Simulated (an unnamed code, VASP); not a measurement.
# PtSe2 in two plane-wave programs, part 2 of 2

Aim: how closely do two programs agree when they are given the same cell, functional and k mesh? Of the first pair: The structure shown is the start of the unnamed-code relaxation below; VASP solves that cell, so the two are compared at the walk's first step.

VASP 6.6.1 and the unnamed code.

So far: The starting structure; the unnamed code: relaxation, PBE with D3(BJ); VASP: single point, PBE with D3(BJ), start cell, pair 1.

### 3. VASP: single point, PBE with D3(BJ), start cell, pair 1 (continued)

Level of this step: PBE with D3(BJ); plane waves and PAW (Se, Pt) (VASP).

Numbers of over 12 decimals in the logs are rounded to 6 here.

Parts of OUTCAR (step 3):

```text
ion  position               nearest neighbor table
   1  0.333  0.667  0.000-   3 2.49   3 2.49   3 2.49
   2  0.667  0.333  0.512-   3 2.49   3 2.49   3 2.49
   3  0.000  0.000  0.256-   1 2.49   2 2.49   1 2.49   2 2.49   2 2.49   1 2.49

  LATTYP: Found a hexagonal cell.
 ALAT       =     3.6700000000
 C/A-ratio  =     1.3841961853

 Subroutine GETGRP returns: Found 12 space group operations
 (whereof  6 operations were pure point group operations)

The static configuration has the point symmetry C_3v.
 The point group associated with its full space group is D_3d.

 Found     50 irreducible k-points:

   k-points           NKPTS =     50   k-points in BZ     NKDIM =     50   number of bands    NBANDS=     17

   dimension x,y,z NGX =    24 NGY =   24 NGZ =   36
   dimension x,y,z NGXF=    48 NGYF=   48 NGZF=   72

   ENCUT  =  400.0 eV  29.40 Ry    5.42 a.u.   5.98  5.98  8.28*2*pi/ulx,y,z

   NELECT =      22.0000    total number of electrons

 k-points in reciprocal lattice and weights: Automatic mesh
   0.00000000  0.00000000  0.00000000       0.003
   0.12500000 -0.00000000  0.00000000       0.016
   0.25000000 -0.00000000  0.00000000       0.016
   0.37500000  0.00000000  0.00000000       0.016
   0.50000000 -0.00000000  0.00000000       0.008
   0.12500000  0.12500000  0.00000000       0.016
   0.25000000  0.12500000  0.00000000       0.031
   0.37500000  0.12500000  0.00000000       0.031
   0.25000000  0.25000000  0.00000000       0.016
[...]
0.25000000  0.25000000  0.50000000       0.016
   0.37500000  0.25000000  0.50000000       0.016

 average (electrostatic) potential at core
       1 -52.4517       2 -52.4517       3 -68.3965

 E-fermi :   6.9779

 k-point     1 :       0.0000    0.0000    0.0000
  band No.  band energies     occupation
    ...
      6       2.7712      2.00000
      7       2.7712      2.00000
      8       4.1113      2.00000
      9       5.8698      2.00000
     10       5.8698      2.00000
     11       7.3118      0.00000
     12       8.3037      0.00000
     13       8.3037      0.00000
     14      10.4954      0.00000
     15      11.2660      0.00000
    ...

 k-point     2 :       0.1250   -0.0000    0.0000
  band No.  band energies     occupation
    ...
      7       2.6571      2.00000
      8       3.8082      2.00000
      9       5.2768      2.00000
     10       5.6887      2.00000
     11       6.6722      2.00000
     12       8.2577      0.00000
     13       8.3730      0.00000
     14      11.5514      0.00000
     15      12.2143      0.00000
     16      13.8240      0.00000
    ...

 k-point     3 :       0.2500   -0.0000    0.0000
  band No.  band energies     occupation
    ...
      7       2.5135      2.00000
      8       3.2876      2.00000
      9       4.6702      2.00000
     10       5.0834      2.00000
     11       5.4638      2.00000
     12       8.2972      0.00000
     13       8.6979      0.00000
     14      11.7957      0.00000
     15      13.3783      0.00000
     16      14.6493      0.00000
    ...

 Edisp (eV)   -1.46990

  Total       2.71454     2.71454     0.84697    -0.00000    -0.00000     0.00000
  in kB      73.39737    73.39736    22.90081    -0.00000    -0.00000     0.00000
  external pressure =       56.57 kB  Pullay stress =        0.00 kB

  energy-cutoff  :      400.00
  volume of cell :       59.26
      direct lattice vectors                 reciprocal lattice vectors
     3.670000000  0.000000000  0.000000000     0.272479564  0.157316161  0.000000000
    -1.835000000  3.178313000  0.000000000     0.000000000  0.314632322  0.000000000
     0.000000000  0.000000000  5.080000000     0.000000000  0.000000000  0.196850394

 POSITION                                       TOTAL-FORCE (eV/Angst)
 -----------------------------------------------------------------------------------
      0.00000      2.11888      0.00000         0.000000      0.000000     -0.542636
      1.83500      1.05944      2.60000        -0.000000     -0.000000      0.542636
      0.00000      0.00000      1.30000        -0.000000      0.000000     -0.000000
 -----------------------------------------------------------------------------------
    total drift:                                0.000000      0.000000      0.000016

  FREE ENERGIE OF THE ION-ELECTRON SYSTEM (eV)
  ---------------------------------------------------
  free  energy   TOTEN  =       -15.5910046403 eV

  energy  without entropy=      -15.5909320202  energy(sigma->0) =      -15.59096833

 total charge
# of ion       s       p       d       tot
------------------------------------------
    1        1.486   2.254   0.073   3.813
    2        1.486   2.254   0.073   3.813
    3        0.698   0.741   8.054   9.493
--------------------------------------------------
tot          3.670   5.249   8.200  17.118

[... 3 further parts left out ...]
```

The k-mesh is coarse for a metal.

The run ends at a pressure of 5.66 GPa, with forces up to 0.54 eV/Å.

### 4. Differences

Known differences besides the potentials themselves: fixed occupations in the unnamed code, narrow Gaussian smearing in VASP; the data sets hold 50 valence electrons in the unnamed code (on its default PAW (the set named soft_2) files) and 22 in VASP; the cutoff is 420 eV in the unnamed code and 400 eV in VASP. Total energies have different zeros and are not compared.

Forces (eV/Å; atoms numbered as in POSCAR):

| atom | unnamed code x, y, z | VASP x, y, z |
| --- | --- | --- |
| Se1 | 0.000, 0.000, -0.481 | 0.000, 0.000, -0.543 |
| Se2 | 0.000, 0.000, 0.481 | 0.000, 0.000, 0.543 |
| Pt3 | 0.000, 0.000, 0.000 | 0.000, 0.000, 0.000 |

The forces differ by 29 meV/Å r.m.s., which is 11.4 % of the r.m.s. force of 0.256 eV/Å (both taken over all components).

### 5. What the set-up changes

Further runs change the set-up of one program: the unnamed code's method, potentials or start, or VASP's data sets, cutoff or form of LDA. The table gives that difference for each run.

| run | r.m.s. force difference (meV/Å) |
| --- | --- |
| as above | 29 |
| VASP with the data sets Se_sv_GW and Pt and a cutoff of 620 eV | 12 |

### 6. The unnamed code: relaxation, PBE with D3(BJ)

This run makes the geometry at which the two programs are then compared. The cell compared in this pair holds 59.08 Å³, against 59.26 Å³ for the pair before.

The structure compared here is the end of the unnamed-code relaxation.

This is the run of step 2 again, met here at its other cell.

### 7. VASP: single point, PBE with D3(BJ), cell relaxed in part, pair 2

The same cell, functional and mesh now go to VASP, with its own data sets.

File INCAR:

```
SYSTEM = PtSe2
PREC = Accurate
ENCUT = 500
EDIFF = 1E-06
NELM = 120
ISMEAR = 0
SIGMA = 0.01
LREAL = .FALSE.
ALGO = Normal
GGA = PE
IVDW = 12
NBANDS = 17
LASPH = .TRUE.
LORBIT = 11
LWAVE = .FALSE.
LCHARG = .FALSE.
ISIF = 2
GGA_COMPAT = .FALSE.
```

File POSCAR:

```
PtSe2
1.0
    3.6700000000      0.0000000000      0.0000000000
   -1.8350000000      3.1783132319      0.0000000000
    0.0000000000      0.0000000000      5.0652448869
Se Pt
2 1
Direct
    0.3333333333      0.6666666667      0.9919668849
    0.6666666667      0.3333333333      0.5198441387
    0.0000000000      0.0000000000      0.2559055118
```

File KPOINTS:

```
Automatic mesh
0
Gamma
8 8 6
0 0 0
```

PAW data sets: Se and Pt (PBE family, release 64).

Run with:

```
$ mpirun -np 1 vasp_std
```

The log of the run:

```text
[... set-up lines as in an earlier step ...]
 entering main loop
       N       E                     dE             d eps       ncg     rms          rms(c)
DAV:   1     0.107347053392E+03    0.10735E+03   -0.10032E+04  1700   0.112E+03
DAV:   2    -0.104048003982E+02   -0.11775E+03   -0.11457E+03  2149   0.216E+02
DAV:   3    -0.148595226150E+02   -0.44547E+01   -0.44193E+01  2030   0.433E+01
DAV:   4    -0.148901380648E+02   -0.30615E-01   -0.30607E-01  2240   0.390E+00
[...]
DAV:  11    -0.141382881838E+02   -0.75911E-05   -0.58325E-05  2120   0.499E-02    0.308E-02
DAV:  12    -0.141382905841E+02   -0.24003E-05   -0.72898E-06  1891   0.196E-02    0.795E-03
DAV:  13    -0.141382904954E+02    0.88694E-07   -0.10971E-06  1630   0.701E-03
   1 F= -.15614536E+02 E0= -.15614509E+02  d E =-.552102E-04
```

OUTCAR, selected parts (step 7):

```text
 Edisp (eV)   -1.47625

  Total       1.90167     1.90167    -0.14390    -0.00000     0.00000     0.00000
  in kB      51.56831    51.56831    -3.90209    -0.00000     0.00000     0.00000
  external pressure =       33.08 kB  Pullay stress =        0.00 kB

 POSITION                                       TOTAL-FORCE (eV/Angst)
 -----------------------------------------------------------------------------------
     -0.00000      2.11888      5.02456        -0.000000      0.000000     -0.052077
      1.83500      1.05944      2.63314         0.000000     -0.000000      0.052077
      0.00000      0.00000      1.29622         0.000000      0.000000     -0.000000
 -----------------------------------------------------------------------------------
    total drift:                               -0.000000     -0.000000      0.000002

  FREE ENERGIE OF THE ION-ELECTRON SYSTEM (eV)
  ---------------------------------------------------
  free  energy   TOTEN  =       -15.6145362115 eV

  energy  without entropy=      -15.6144810013  energy(sigma->0) =      -15.61450861

[... 1 part as in an earlier step ...]

[... 2 further parts left out ...]
[key lines of the parts left out:]
E-fermi :   6.9066
```

The run ends at a pressure of 3.31 GPa, with forces up to 0.052 eV/Å.

### 8. Side by side

What differs besides the data sets and the points named for the pairs above, as far as they apply: the data sets hold 50 valence electrons in the unnamed code (on its default PAW (the set named soft_2) files) and 22 in VASP; the cutoff is 420 eV in the unnamed code and 500 eV in VASP; the unnamed code's pressure holds a Pulay correction, VASP's none. Total energies have different zeros and are not compared.

Both answers:

```
      quantity  unnamed  VASP  difference
pressure (GPa)    3.41  3.31       +0.10
```

Forces (eV/Å; atoms numbered as in POSCAR):

```csv
atom,"unnamed code x, y, z","VASP x, y, z"
Se1,"0.000, 0.000, -0.001","0.000, 0.000, -0.052"
Se2,"0.000, 0.000, 0.001","0.000, 0.000, 0.052"
Pt3,"0.000, 0.000, 0.000","0.000, 0.000, 0.000"
```

The forces differ by 24 meV/Å r.m.s., where the r.m.s. force is 0.000 eV/Å in the unnamed code and 0.025 eV/Å in VASP: the atoms lie near their places of rest in the unnamed code, so a percentage would say little (all taken over all components).

### 9. Summary of results

```json
{
  "r.m.s. force difference (single point, PBE with D3(BJ), start cell, pair 1)": "11 % of the r.m.s. force",
  "r.m.s. force difference (single point, PBE with D3(BJ), cell relaxed in part, pair 2)": "24 meV/Å"
}
```

In words: The r.m.s. force difference is 11 % of the r.m.s. force (single point, PBE with D3(BJ), start cell, pair 1), beyond the 3 % picked in this series as the mark of a large difference. The data sets hold unlike numbers of valence electrons (50 in the unnamed code and 22 in VASP), so part of the differences may come from the potentials. Single point, PBE with D3(BJ), start cell, pair 1, VASP with the data sets Se_sv_GW and Pt and a cutoff of 620 eV: r.m.s. force difference goes from 29 to 12 meV/Å. What causes the difference of the single point, PBE with D3(BJ), cell relaxed in part, pair 2 pair stays open here. Such differences can come from data sets, numerical settings and the points named under the comparisons, not from the functional's error against experiment.

[Lines on the potential files, build, host, timing and source positions are cut from VASP's logs without a mark.]

[Logs are printed without paths, hosts, clocks, repeated set-up lines and the standing remarks that a program may print on its own settings, such as how far it seeks lower states.]

[Hosts, paths, dates, database ids (printed as entryN), source tags and the programs' standing remarks are cut or masked in the printed files.]

[VASP runs that did not converge can be left out without a line of their own.]
